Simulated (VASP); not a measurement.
A cell of KCl (rock salt) near equilibrium:

```xyz
2
Lattice="0.0000 3.1920 3.1920 3.1920 0.0000 3.1920 3.1920 3.1920 0.0000" Properties=species:S:1:pos:R:3 pbc="T T T"
K      0.0000     0.0000     0.0000
Cl     3.1920     3.1920     3.1920
```

These are PBE GGA, VASP's PBE PAW potentials (set 64) (plane waves; VASP 6.6.1) values and carry that method's errors.

| run | ΔE (meV/atom) | σxx | σyy | σzz | largest shear component, with its sign (GPa) | gap (eV) |
|---|---|---|---|---|---|---|
| as it is | 0.0 | -0.02 | -0.02 | -0.02 | 0.00 | 5.04 |
| after one change | 0.0 | -0.02 | -0.02 | -0.02 | 0.03 | 5.04 |
Stress is in GPa, positive when the cell is compressed; gaps are those on the k-mesh, and 0.00 means metallic.

Task: Name the change that produced these shifts.
A. shear strain γ_yz = -0.5 %
B. biaxial strain of +1.5 % in the yz plane
C. biaxial strain of -3.0 % in the yz plane
D. biaxial strain of -1.5 % in the yz plane

Result: A, shear strain γ_yz = -0.5 %

The compound is KCl in the rock salt structure.
